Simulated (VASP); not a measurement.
Input:

```
HgSe
1.0
    0.00000     3.04000     3.04000
    3.04000     0.00000     3.04000
    3.04000     3.04000     0.00000
Hg Se
1 1
Direct
  0.00000   0.00000   0.00000
  0.25000   0.25000   0.25000
```

Calculation: PBE GGA, VASP's PBE PAW potentials (set 64) (plane waves; VASP 6.6.1). Numerical set-up: 400 eV cut-off, 7×7×7 Γ-centred mesh, Gaussian smearing of 0.050 eV, potentials Hg Se.

Problem. Give the stress tensor in GPa (positive for a compressed cell).

Solution. 
```
4.95  0.00  0.00
0.00  4.95  0.00
0.00  0.00  4.95
```
The pressure is its mean diagonal, 4.95 GPa.

The compound is HgSe in the zinc blende structure. The cell was not relaxed at this level.
